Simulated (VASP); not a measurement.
OSZICAR of a VASP run on CdTe (zinc blende):

OSZICAR:
```
       N       E                     dE             d eps       ncg     rms          rms(c)
DAV:   1     0.105165440461E+03    0.10517E+03   -0.87216E+03   754   0.121E+03
DAV:   2    -0.140913448144E+01   -0.10657E+03   -0.10305E+03   854   0.286E+02
DAV:   3    -0.498234573464E+01   -0.35732E+01   -0.35677E+01   924   0.555E+01
DAV:   4    -0.501064476412E+01   -0.28299E-01   -0.28297E-01  1055   0.454E+00
DAV:   5    -0.501074393804E+01   -0.99174E-04   -0.99174E-04   904   0.217E-01    0.100E+01
DAV:   6    -0.474654240564E+01    0.26420E+00   -0.59501E-01   859   0.131E+01    0.747E+00
DAV:   7    -0.472140992254E+01    0.25132E-01   -0.17061E-01   889   0.347E+00    0.236E+00
DAV:   8    -0.471996333617E+01    0.14466E-02   -0.17663E-02   779   0.203E+00    0.747E-01
DAV:   9    -0.471985256780E+01    0.11077E-03   -0.10579E-03   839   0.406E-01    0.240E-01
DAV:  10    -0.471985818737E+01   -0.56196E-05   -0.14179E-04   842   0.111E-01    0.724E-02
DAV:  11    -0.471986844731E+01   -0.10260E-04   -0.38072E-05   893   0.739E-02    0.280E-02
DAV:  12    -0.471986706450E+01    0.13828E-05   -0.35221E-06   854   0.274E-02    0.107E-02
DAV:  13    -0.471986710632E+01   -0.41821E-07   -0.15401E-06   647   0.105E-02
   1 F= 0.18751387E+01 E0= 0.18751387E+01  d E =0.187514E+01
       N       E                     dE             d eps       ncg     rms          rms(c)
DAV:   1    -0.474083679081E+01   -0.20970E-01   -0.28913E-02   864   0.247E+00    0.281E-01
DAV:   2    -0.473950373236E+01    0.13331E-02   -0.35590E-03   864   0.109E+00    0.109E-01
DAV:   3    -0.473937277159E+01    0.13096E-03   -0.29257E-04   819   0.211E-01    0.880E-02
DAV:   4    -0.473934552234E+01    0.27249E-04   -0.50994E-05   824   0.681E-02    0.114E-02
DAV:   5    -0.473934395129E+01    0.15710E-05   -0.51229E-06   789   0.358E-02    0.101E-02
DAV:   6    -0.473934366567E+01    0.28563E-06   -0.10795E-06   422   0.113E-02
   2 F= 0.18752032E+01 E0= 0.18752032E+01  d E =0.644146E-04
       N       E                     dE             d eps       ncg     rms          rms(c)
DAV:   1    -0.472641746570E+01    0.12926E-01   -0.14393E-02   864   0.174E+00    0.195E-01
DAV:   2    -0.472575184917E+01    0.66562E-03   -0.17798E-03   864   0.769E-01    0.754E-02
DAV:   3    -0.472568999368E+01    0.61855E-04   -0.14412E-04   819   0.147E-01    0.608E-02
DAV:   4    -0.472568140574E+01    0.85879E-05   -0.25249E-05   819   0.482E-02    0.776E-03
DAV:   5    -0.472568123081E+01    0.17492E-06   -0.25108E-06   746   0.252E-02
   3 F= 0.18751205E+01 E0= 0.18751205E+01  d E =-.182618E-04
```

### Question
Which electronic solver shows in the log?

### Answer
It is blocked Davidson (ALGO = Normal, or the opening steps of other solvers). The INCAR had ALGO = Normal.

### Question
Can the final energy be trusted as converged?

### Answer
Self-consistency was reached. It stopped with EDIFF = 1E-6, NELM = 100, NSW = 40 and EDIFFG = -0.02 after 3 ionic steps (PBEsol GGA, plane waves, VASP's PBE PAW potentials (set 64)).

The compound is CdTe in the zinc blende structure. This run relaxes it under an external pressure of 20 GPa, so F in the log is the enthalpy E + PV, not the energy. Zinc blende is hypothetical at this pressure: real CdTe turns to rock salt at a far lower one. Symmetry was kept, so distortions that lower it aren't found.
